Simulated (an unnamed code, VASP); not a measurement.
**Cross-check of Tl2Se between VASP and the unnamed code**

One calculation is typed for both programs; each brings its own data sets. How far apart do they land? The cell is generated by rule, not measured, and may not be a known phase. The cell is taken from a series of runs on this material, whose earlier steps may have relaxed, scaled, displaced or heated it; both programs get it as it stands.

Method: plane waves, with VASP 6.6.1 beside it; PBE, in the unnamed code.

The structure was built from a prototype and need not be the compound's stable phase.

## (1) The starting structure

The structure is orthorhombic, space group Cmcm (No. 63). The conventional cell has a = 7.460 Å, b = 7.685 Å, c = 7.599 Å, α = 90.00°, β = 90.00°, γ = 90.00°. Nearest to Se lie 8 Tl at 3.14 to 3.46 Å. Nearest to Tl lie 4 Se at 3.14 to 3.46 Å. Farther neighbours and most contacts between anions are not listed.

Structure file:

```cif
data_structure
_symmetry_space_group_name_H-M 'Cmcm'
_symmetry_Int_Tables_number 63
_cell_length_a 7.4597
_cell_length_b 7.6849
_cell_length_c 7.5986
_cell_angle_alpha 90.000
_cell_angle_beta 90.000
_cell_angle_gamma 90.000
_cell_volume 435.60
loop_
_atom_site_label
_atom_site_type_symbol
_atom_site_symmetry_multiplicity
_atom_site_Wyckoff_symbol
_atom_site_fract_x
_atom_site_fract_y
_atom_site_fract_z
_atom_site_occupancy
Se1 Se 4 c 0.50000 0.29740 0.25000 1
Tl1 Tl 8 e 0.26261 0.00000 0.50000 1
```

## (2) the unnamed code: zone-centre phonons, PBE

The unnamed code runs on its default PAW (the set named soft_2) files.

Second derivatives magnify differences that forces hide, and they need a tight electronic threshold.

File input.yaml:

```yaml
crystal:
  lattice:
    - [3.7298371729, -3.8424715916, 0.0]
    - [3.7298371729, 3.8424715916, 0.0]
    - [0.0, 0.0, 7.5985710736]
  atoms:
    - { symbol: Se, position: [0.202596864, 0.797403136, 0.25] }
    - { symbol: Se, position: [0.797403136, 0.202596864, 0.75] }
    - { symbol: Tl, position: [0.2626093563, 0.2626093563, 0.5] }
    - { symbol: Tl, position: [0.7373906437, 0.7373906437, 0.0] }
    - { symbol: Tl, position: [0.2626093563, 0.2626093563, 0.0] }
    - { symbol: Tl, position: [0.7373906437, 0.7373906437, 0.5] }
kpoints:
  mp_grid: { grid: [6, 6, 4] }
hamiltonian:
  xc: pbe
scf:
  occupations: { method: gaussian, width: 0.02 }
output:
  eigenvalues: true
phonons:
  method: dfpt
```

The run is started by

```
> dft run input.yaml --threads 4 --pin off --max-ram 7168MiB --backend cpu --events-out ev --progress --plain --runs-dir out
```

Numbers of over 12 decimals in the logs are rounded to 6 here.

The program printed:

```text
Engine: dft, aarch64-unknown-linux-gnu
Pseudopotentials: kind: paw
Pseudopotential: Se, paw, valence charge 16, recommended cutoff 420 eV (normal), Se.paw
Pseudopotential: Tl, paw, valence charge 13, recommended cutoff 420 eV (normal), Tl.paw
Functional definition: PBE
  parameter kappa = 0.804
  parameter beta = 0.066725
  exchange = pbe_x(kappa = kappa, mu = beta*pi^2/3)
  correlation = pbe_c(beta = beta)
Crystal: 6 atoms, lattice volume = 217.802 Å³
Basis set: ecut = 420 eV, 4233 PW (Γ), exchange–correlation on 72×72×108 points (8 copies of the dense FFT grid, shifted against one another)
Bands: 51, of which v1, the nominal top of the filled ones, is band 42 counted from 1 (41 counted from 0)
Symmetry: 8 space group operations
k-points: 76 of 144 (irreducible under 1 space group operation, time reversal used)
Non-local potential: Se, projectors of the file, l = 0: 2, l = 1: 2, l = 2: 3, l = 3: 1
Non-local potential: Tl, projectors of the file, l = 0: 2, l = 1: 2, l = 2: 2, l = 3: 1
PAW form: soft (Blöchl's): semilocal exchange-correlation on the pseudo side does not see the compensation charge
PAW one-centre angular grid: Se, 590 points (default); XC on 64 Gauss nodes
PAW one-centre angular grid: Tl, 590 points (default); XC on 64 Gauss nodes
Initial density: superposition of atomic densities (neutral atoms: chi_scale 0, normalization atom), corrected by the library's trained network
Initial wavefunctions: pseudopotential atomic-orbital guess
Functional: x = pbe(κ = 0.804, μ = 0.219515), c = pbe(β = 0.066725)
SCF iter   1: F=—  HF=-56716.639036 eV  |F-HF|=—  |Δ(HF+E_count)|=         —  Δρ=7.33e-4  dr2=1.65e-3  ethr=1.77e-3  ⟨swp⟩=6.6  Hψ=14549  notcnv=0  defer=3
preconditioner: auto → Resta (q_TF=auto, 2.328 Å⁻¹)  ε∞=4.0  [insulator: Δε(μ)=0.153 eV  Ē_g=11.677 eV  σ=0.020 eV  W_gap=0.50  n_scr=40 (ndim 8)  ℏωp=20.1 eV  f_vac=0.117  D(μ)=0.78/eV (n_scr^D=0)  ε∞_Penn≈4.0]
SCF iter   2: F=—  HF=-56716.636758 eV  |F-HF|=—  |Δ(HF+E_count)|=   2.28e-3  Δρ=4.48e-4  dr2=6.80e-4  ethr=1.97e-6  ⟨swp⟩=2.1  Hψ=7066  notcnv=0  defer=157
SCF iter   3: F=—  HF=-56716.637415 eV  |F-HF|=—  |Δ(HF+E_count)|=   6.57e-4  Δρ=1.52e-4  dr2=8.78e-5  ethr=8.10e-7  ⟨swp⟩=2.0  Hψ=5404  notcnv=0  defer=157
SCF iter   4: F=—  HF=-56716.637466 eV  |F-HF|=—  |Δ(HF+E_count)|=   5.08e-5  Δρ=5.69e-5  dr2=1.71e-5  ethr=1.05e-7  ⟨swp⟩=2.0  Hψ=6865  notcnv=0  defer=157
SCF iter   5: F=—  HF=-56716.637512 eV  |F-HF|=—  |Δ(HF+E_count)|=   4.66e-5  Δρ=2.24e-5  dr2=2.84e-6  ethr=2.03e-8  ⟨swp⟩=2.0  Hψ=6868  notcnv=0  defer=157
SCF iter   6: F=—  HF=-56716.637614 eV  |F-HF|=—  |Δ(HF+E_count)|=   1.01e-4  Δρ=1.32e-5  dr2=7.56e-7  ethr=3.38e-9  ⟨swp⟩=2.0  Hψ=6868  notcnv=0  defer=157
SCF iter   7: F=—  HF=-56716.637615 eV  |F-HF|=—  |Δ(HF+E_count)|=   1.34e-6  Δρ=2.76e-6  dr2=2.61e-8  ethr=9.00e-10  ⟨swp⟩=2.1  Hψ=5982  notcnv=0  defer=157
SCF iter   8: F=—  HF=-56716.637615 eV  |F-HF|=—  |Δ(HF+E_count)|=   5.93e-8  Δρ=7.68e-7  dr2=1.56e-9  ethr=3.11e-11  ⟨swp⟩=2.2  Hψ=5888  notcnv=0  defer=157
SCF iter   9: F=—  HF=-56716.637615 eV  |F-HF|=—  |Δ(HF+E_count)|=   2.50e-9  Δρ=2.85e-7  dr2=1.80e-10  ethr=1.86e-12  ⟨swp⟩=2.0  Hψ=6105  notcnv=0  defer=157
SCF iter  10: F=-56716.637615 eV  HF=-56716.637615 eV  |F-HF|=5.09e-11  |Δ(HF+E_count)|=  2.18e-10  Δρ=5.05e-8  dr2=8.08e-12  ethr=1.00e-12  ⟨swp⟩=8.3  Hψ=20542  notcnv=0
SCF 1 converged in 10 iterations: F = -56716.637615 eV  dr2 = 8.08e-12
  greatest PAW one-centre occupation: 1.000 electrons in one spin orbital (limit 2), on the Se atom at site 1 (counted from 0), in its partial waves of l = 2
DFPT response loops at Γ: preconditioner auto → Kerker (q_TF=auto, 2.328 Å⁻¹) (partly filled bands, converged f_vac=0.121); β = 1.00, the filter's whole step (`scf.mixing.beta` (0.50) is not read by the response loops under this deck's `scf.mixing.preconditioner`; to damp them name `kerker` or `kerker_dos`, under which they read `scf.mixing.beta`, and type it under 1.00, their step now; both keys bind the ground state too); Broyden in place of MSR1
SCF converged after 10 iterations
Free energy (F): -56716.637615 eV
Harris-Foulkes:  -56716.637615 eV  (|F-HF|=5.09e-11)
Internal energy: -56716.637458 eV  (E = F + TS)
E sigma→0 (E₀):  -56716.637537 eV
Entropy (-TS):   -0.000157 eV (-0.026 meV/atom)
Fermi energy:    6.344915 eV
--- Per-component energies (eV) ---
  E_band       = -971.273964
  E_kinetic    = 1563.086956
  E_local      = -10038.177662  (includes V_loc(G=0)·N_el)
  E_nonlocal   = 78.893126
  E_hartree    = 4415.956836
  E_xc         = -1131.402693
  E_vxc        = -763.611127  (∫ρ·V_xc dr)
  E_paw        = -44472.925919  (= ΣΔE_a)
  E_vpaw       = -643.377702  (= ΣTr[D̂ρ^β])
  E_aug_tail   = -0.001065  (compensation charges beyond the density's cutoff)
  E_ewald      = -7132.067036
  E_smearing   = -0.000157  (= −TS)
  E_closure    = -0.000000  (closes the sum)
  Σ components = -56716.637615   (vs F -56716.637615, Δ=0.00e0)
--- Band table (eV; the first three rows and the last of 76) ---
  k-point 0: bands = [... 38 lower, 4.6501, 4.6563, 4.8776, 5.9740, 6.1045, 7.3450, 7.5741, 8.1879, ... 5 higher]
  k-point 1: bands = [... 38 lower, 4.4290, 4.6398, 4.8156, 5.5002, 6.9947, 7.8673, 7.9567, 8.2137, ... 5 higher]
  k-point 2: bands = [... 38 lower, 4.1708, 4.1708, 5.1650, 5.1650, 8.3031, 8.3031, 8.4688, 8.4688, ... 5 higher]
  k-point 75: bands = [... 38 lower, 5.1688, 5.1688, 5.4138, 5.4138, 7.1285, 7.1285, 8.3707, 8.3707, ... 5 higher]
--- Phonons (Γ-DFPT): 6 representative perturbations + reference, on 76 of 144 k-points (Σ response iterations 19) ---
  k mesh reduced under 1 symmetry operation, with k and −k counted as one. Each operation leaves every solved perturbation unchanged. A smaller set is not used because it would not reduce the number of displacements times k-points to solve
  ASR residual: 5.143e-5 → 0.000e0 eV/Å²; symmetrization residual: 4.015e-5 eV/Å²
  ASR residual per site (eV/Å²): 5.14e-5 5.14e-5 2.85e-5 2.85e-5 2.85e-5 2.85e-5
  Γ frequencies (cm⁻¹): -24.94 0.00 0.00 0.00 28.07 29.18 33.67 39.34 47.02 50.07 54.99 60.73 72.42 73.39 82.00 85.46 86.86 109.88
  non-analytic LO–TO correction: not included (Born effective charges unavailable; polar crystals: no LO–TO splitting at Γ)
```

Run time: 2.3 min. Hardware: 4 threads of Arm Neoverse V2, shared host.

## (3) VASP: zone-centre phonons, PBE

The same cell, functional, mesh and smearing now go to VASP, with its own data sets.

Lines of VASP's logs that name or quote its potential files are left out.

File INCAR:

```
SYSTEM = Tl2Se
PREC = Accurate
ENCUT = 500
EDIFF = 1E-08
NELM = 120
ISMEAR = 0
SIGMA = 0.02
LREAL = .FALSE.
ALGO = Normal
GGA = PE
NBANDS = 39
LORBIT = 11
LWAVE = .FALSE.
LCHARG = .FALSE.
ISIF = 2
IBRION = 8
LASPH = .TRUE.
GGA_COMPAT = .FALSE.
KPAR = 2
```

File POSCAR:

```
Tl2Se
1.0
    3.7298371729     -3.8424715916      0.0000000000
    3.7298371729      3.8424715916      0.0000000000
    0.0000000000      0.0000000000      7.5985710736
Se Tl
2 4
Direct
    0.2025968640      0.7974031360      0.2500000000
    0.7974031360      0.2025968640      0.7500000000
    0.2626093563      0.2626093563      0.5000000000
    0.7373906437      0.7373906437      0.0000000000
    0.2626093563      0.2626093563      0.0000000000
    0.7373906437      0.7373906437      0.5000000000
```

File KPOINTS:

```
Automatic mesh
0
Gamma
6 6 4
0 0 0
```

PAW data sets: Se and Tl_d (PBE family, release 64).

The run is started by

```
> mpirun -np 2 vasp_std
```

The program printed:

```text
[banner, memory and clock lines left out]
running    2 mpi-ranks, on    1 nodes
 distrk:  each k-point on    1 cores,    2 groups
 distr:  one band on    1 cores,    1 groups

 POSCAR found type information on POSCAR SeTl
 POSCAR found :  2 types and       6 ions
 LDA part: xc-table for (Slater+PW92), standard interpolation
 POSCAR, INCAR and KPOINTS ok, starting setup
 FFT: planning ... GRIDC
 FFT: planning ... GRID_SOFT
 FFT: planning ... GRID
 WAVECAR not read
 entering main loop
       N       E                     dE             d eps       ncg     rms          rms(c)
DAV:   1     0.351703640811E+03    0.35170E+03   -0.30794E+04  3058   0.141E+03
DAV:   2     0.317200953486E+00   -0.35139E+03   -0.33783E+03  3405   0.299E+02
DAV:   3    -0.185873350302E+02   -0.18905E+02   -0.18362E+02  3596   0.524E+01
DAV:   4    -0.189467262925E+02   -0.35939E+00   -0.35908E+00  3259   0.668E+00
DAV:   5    -0.189534303058E+02   -0.67040E-02   -0.67003E-02  3835   0.941E-01    0.510E+00
DAV:   6    -0.177780917388E+02    0.11753E+01   -0.23230E+00  3772   0.540E+00    0.324E+00
DAV:   7    -0.177876541790E+02   -0.95624E-02   -0.42074E-01  3210   0.192E+00    0.189E+00
DAV:   8    -0.177949914407E+02   -0.73373E-02   -0.42838E-02  3333   0.111E+00    0.300E-01
DAV:   9    -0.177934384821E+02    0.15530E-02   -0.91731E-03  3515   0.480E-01    0.149E-01
DAV:  10    -0.177956370984E+02   -0.21986E-02   -0.30825E-03  3147   0.195E-01    0.602E-02
DAV:  11    -0.177963384311E+02   -0.70133E-03   -0.68277E-04  3224   0.928E-02    0.165E-02
DAV:  12    -0.177964301601E+02   -0.91729E-04   -0.98266E-05  3329   0.351E-02    0.905E-03
DAV:  13    -0.177964546102E+02   -0.24450E-04   -0.32325E-05  3260   0.165E-02    0.214E-03
DAV:  14    -0.177964559051E+02   -0.12948E-05   -0.19678E-06  3366   0.502E-03    0.108E-03
DAV:  15    -0.177964560712E+02   -0.16617E-06   -0.22487E-07  3027   0.161E-03    0.364E-04
DAV:  16    -0.177964560810E+02   -0.97671E-08   -0.14322E-08  2640   0.496E-04
   1 F= -.17796456E+02 E0= -.17796378E+02  d E =-.156719E-03
 Linear response reoptimize wavefunctions to high precision
DAV:   1    -0.177964560856E+02   -0.46039E-08   -0.40776E-09  2446   0.289E-04
DAV:   2    -0.177964560857E+02   -0.11096E-09   -0.33105E-10  2011   0.803E-05
DAV:   3    -0.177964560857E+02    0.29104E-10   -0.63610E-11  1752   0.351E-05
 Linear response DOF=           6
 Linear response progress:
  Degree of freedom:   1/  6
       N       E                     dE             d eps       ncg     rms          rms(c)
RMM:   1    -0.890758830537E-01   -0.89076E-01    0.97726E-02  9592   0.784E-01
RMM:   2    -0.882650664169E-01    0.81082E-03   -0.22666E-03  7072   0.130E-01    0.626E-02
RMM:   3    -0.884828718068E-01   -0.21781E-03   -0.11550E-04  7647   0.318E-02    0.371E-02
RMM:   4    -0.887906191100E-01   -0.30775E-03   -0.87482E-05  7642   0.312E-02    0.728E-03
RMM:   5    -0.887674388599E-01    0.23180E-04   -0.25429E-06  7796   0.550E-03    0.388E-03
RMM:   6    -0.887632350377E-01    0.42038E-05   -0.25333E-07  7661   0.213E-03    0.779E-04
RMM:   7    -0.887675414398E-01   -0.43064E-05   -0.55809E-09  7740   0.617E-04    0.245E-04
RMM:   8    -0.887669681934E-01    0.57325E-06    0.84119E-10  7286   0.327E-04    0.114E-04
RMM:   9    -0.887673556800E-01   -0.38749E-06    0.17097E-09  7952   0.865E-05    0.209E-05
RMM:  10    -0.887672775864E-01    0.78094E-07   -0.20363E-09  7573   0.369E-05    0.997E-06
RMM:  11    -0.887672981530E-01   -0.20567E-07   -0.69765E-09  8056   0.111E-05    0.474E-06
RMM:  12    -0.887672795178E-01    0.18635E-07    0.90782E-09  6699   0.697E-06    0.119E-06
RMM:  13    -0.887672807876E-01   -0.12698E-08   -0.16908E-09  5030   0.249E-06    0.398E-07
 first order change of Fermi-energy   0.12752E-02
 force on displaced ion       1 direction 1 :  -1.142  -0.001   0.000
 Linear response progress:
  Degree of freedom:   2/  6
       N       E                     dE             d eps       ncg     rms          rms(c)
RMM:   1    -0.890845622538E-01   -0.89085E-01    0.92588E-02  5894   0.771E-01
RMM:   2    -0.880855266405E-01    0.99904E-03   -0.22920E-03  4597   0.129E-01    0.534E-02
RMM:   3    -0.882906790141E-01   -0.20515E-03   -0.11496E-04  4937   0.296E-02    0.323E-02
RMM:   4    -0.885701044906E-01   -0.27943E-03   -0.79029E-05  4910   0.286E-02    0.695E-03
RMM:   5    -0.885514370794E-01    0.18667E-04   -0.16048E-06  5029   0.439E-03    0.431E-03
RMM:   6    -0.885389473055E-01    0.12490E-04   -0.47314E-07  4835   0.227E-03    0.895E-04
RMM:   7    -0.885442461691E-01   -0.52989E-05   -0.85312E-08  5058   0.749E-04    0.367E-04
RMM:   8    -0.885440933829E-01    0.15279E-06   -0.20054E-08  4558   0.395E-04    0.107E-04
RMM:   9    -0.885442082638E-01   -0.11488E-06   -0.20754E-08  5025   0.152E-04    0.258E-05
RMM:  10    -0.885441085208E-01    0.99743E-07   -0.43321E-09  4858   0.435E-05    0.162E-05
RMM:  11    -0.885441695479E-01   -0.61027E-07   -0.10161E-08  4919   0.310E-05    0.965E-06
RMM:  12    -0.885441398011E-01    0.29747E-07   -0.13165E-08  5150   0.935E-06    0.224E-06
RMM:  13    -0.885441450285E-01   -0.52274E-08   -0.85743E-09  4271   0.667E-06    0.902E-07
 first order change of Fermi-energy   0.14975E-02
 force on displaced ion       1 direction 2 :   0.000  -1.290   0.000
 Linear response progress:
  Degree of freedom:   3/  6
       N       E                     dE             d eps       ncg     rms          rms(c)
RMM:   1    -0.933253859325E-01   -0.93325E-01    0.95875E-02  8155   0.786E-01
RMM:   2    -0.921795136243E-01    0.11459E-02   -0.22880E-03  5543   0.131E-01    0.699E-02
RMM:   3    -0.922769162735E-01   -0.97403E-04   -0.17639E-04  5947   0.333E-02    0.366E-02
RMM:   4    -0.924097530008E-01   -0.13284E-03   -0.10913E-04  6129   0.255E-02    0.872E-03
RMM:   5    -0.923867763586E-01    0.22977E-04   -0.11910E-05  5999   0.776E-03    0.411E-03
RMM:   6    -0.923847930139E-01    0.19833E-05   -0.11106E-06  6117   0.215E-03    0.101E-03
RMM:   7    -0.923819765513E-01    0.28165E-05   -0.10785E-07  6036   0.611E-04    0.221E-04
RMM:   8    -0.923827000281E-01   -0.72348E-06   -0.27102E-07  5474   0.367E-04    0.889E-05
RMM:   9    -0.923823129949E-01    0.38703E-06   -0.65479E-08  6203   0.870E-05    0.274E-05
RMM:  10    -0.923821706659E-01    0.14233E-06    0.55198E-09  5723   0.640E-05    0.763E-06
RMM:  11    -0.923821787142E-01   -0.80483E-08   -0.12703E-08  6271   0.154E-05    0.362E-06
 first order change of Fermi-energy  -0.22871E-03
 force on displaced ion       1 direction 3 :  -0.000   0.000  -2.525
 Linear response progress:
  Degree of freedom:   4/  6
       N       E                     dE             d eps       ncg     rms          rms(c)
RMM:   1    -0.344887022966E+00   -0.34489E+00   -0.24557E-01  6256   0.288E+00
RMM:   2    -0.345470218332E+00   -0.58320E-03   -0.35396E-03  5506   0.348E-01    0.434E-02
RMM:   3    -0.345250913992E+00    0.21930E-03   -0.97941E-05  6216   0.499E-02    0.230E-02
RMM:   4    -0.345025345289E+00    0.22557E-03   -0.17241E-05  6209   0.167E-02    0.592E-03
RMM:   5    -0.345007057499E+00    0.18288E-04    0.13063E-07  6394   0.373E-03    0.211E-03
RMM:   6    -0.345015715374E+00   -0.86579E-05    0.13627E-08  6246   0.224E-03    0.528E-04
RMM:   7    -0.345015415897E+00    0.29948E-06   -0.15601E-08  6334   0.615E-04    0.226E-04
RMM:   8    -0.345017992123E+00   -0.25762E-05   -0.15233E-07  6195   0.327E-04    0.648E-05
RMM:   9    -0.345017946120E+00    0.46003E-07   -0.14028E-08  6087   0.112E-04    0.250E-05
RMM:  10    -0.345018044633E+00   -0.98513E-07    0.16118E-08  6416   0.388E-05    0.664E-06
RMM:  11    -0.345018051790E+00   -0.71574E-08   -0.34510E-09  6363   0.163E-05    0.326E-06
 first order change of Fermi-energy  -0.73742E-04
 force on displaced ion       3 direction 1 :  -1.866  -0.000   0.000
 Linear response progress:
  Degree of freedom:   5/  6
       N       E                     dE             d eps       ncg     rms          rms(c)
RMM:   1    -0.344496278596E+00   -0.34450E+00   -0.24586E-01 10018   0.289E+00
RMM:   2    -0.345315625656E+00   -0.81935E-03   -0.34021E-03  8901   0.350E-01    0.310E-02
RMM:   3    -0.345203004292E+00    0.11262E-03   -0.70497E-05 10010   0.488E-02    0.169E-02
RMM:   4    -0.345051845705E+00    0.15116E-03    0.88433E-08 10348   0.133E-02    0.430E-03
RMM:   5    -0.345039322922E+00    0.12523E-04    0.15909E-06 10344   0.271E-03    0.148E-03
RMM:   6    -0.345052023482E+00   -0.12701E-04   -0.11840E-06 10144   0.190E-03    0.390E-04
RMM:   7    -0.345051540189E+00    0.48329E-06   -0.31589E-08 10404   0.397E-04    0.235E-04
RMM:   8    -0.345053325389E+00   -0.17852E-05   -0.81441E-08  9413   0.323E-04    0.379E-05
RMM:   9    -0.345053355816E+00   -0.30427E-07    0.42033E-09 10315   0.976E-05    0.229E-05
RMM:  10    -0.345053455878E+00   -0.10006E-06   -0.21835E-08 10140   0.462E-05    0.550E-06
RMM:  11    -0.345053412821E+00    0.43057E-07    0.41596E-10 10346   0.144E-05    0.290E-06
RMM:  12    -0.345053434828E+00   -0.22007E-07    0.20852E-09 10249   0.994E-06    0.150E-06
RMM:  13    -0.345053428725E+00    0.61027E-08    0.34387E-09  8808   0.637E-06    0.349E-07
 first order change of Fermi-energy   0.85610E-05
 force on displaced ion       3 direction 2 :  -0.000  -1.385  -0.311
 Linear response progress:
  Degree of freedom:   6/  6
       N       E                     dE             d eps       ncg     rms          rms(c)
RMM:   1    -0.349766251941E+00   -0.34977E+00   -0.24672E-01 10205   0.289E+00
RMM:   2    -0.350308436262E+00   -0.54218E-03   -0.34724E-03  8923   0.352E-01    0.357E-02
RMM:   3    -0.350178643787E+00    0.12979E-03   -0.78775E-05 10003   0.490E-02    0.204E-02
RMM:   4    -0.350045549136E+00    0.13309E-03   -0.18507E-05 10310   0.137E-02    0.665E-03
RMM:   5    -0.350025830719E+00    0.19718E-04   -0.15695E-06 10216   0.385E-03    0.192E-03
RMM:   6    -0.350044728524E+00   -0.18898E-04    0.12539E-06  9927   0.227E-03    0.528E-04
RMM:   7    -0.350044898701E+00   -0.17018E-06   -0.22677E-07 10178   0.546E-04    0.278E-04
RMM:   8    -0.350048163718E+00   -0.32650E-05   -0.20472E-07  9180   0.434E-04    0.636E-05
RMM:   9    -0.350048131626E+00    0.32092E-07   -0.39022E-08 10096   0.155E-04    0.335E-05
RMM:  10    -0.350048293127E+00   -0.16150E-06    0.15832E-08  9989   0.613E-05    0.964E-06
RMM:  11    -0.350048340974E+00   -0.47847E-07   -0.40782E-10 10225   0.271E-05    0.572E-06
RMM:  12    -0.350048307663E+00    0.33311E-07    0.24273E-09 10351   0.115E-05    0.218E-06
RMM:  13    -0.350048321774E+00   -0.14111E-07    0.28909E-09  8838   0.742E-06    0.771E-07
RMM:  14    -0.350048318462E+00    0.33116E-08    0.23172E-09  6985   0.459E-06    0.204E-07
 first order change of Fermi-energy   0.27608E-04
 force on displaced ion       3 direction 3 :   0.001  -0.312  -1.656
 Linear response finished
```

(Part 1 of 2 ends here.)

[Lines on the potential files, build, host, timing and source positions are cut from VASP's logs without a mark.]

[Logs are printed without paths, hosts, clocks, repeated set-up lines and the standing remarks that a program may print on its own settings, such as how far it seeks lower states.]

[Hosts, paths, dates, database ids (printed as entryN), source tags and the programs' standing remarks are cut or masked in the printed files.]

[VASP runs that did not converge can be left out without a line of their own.]
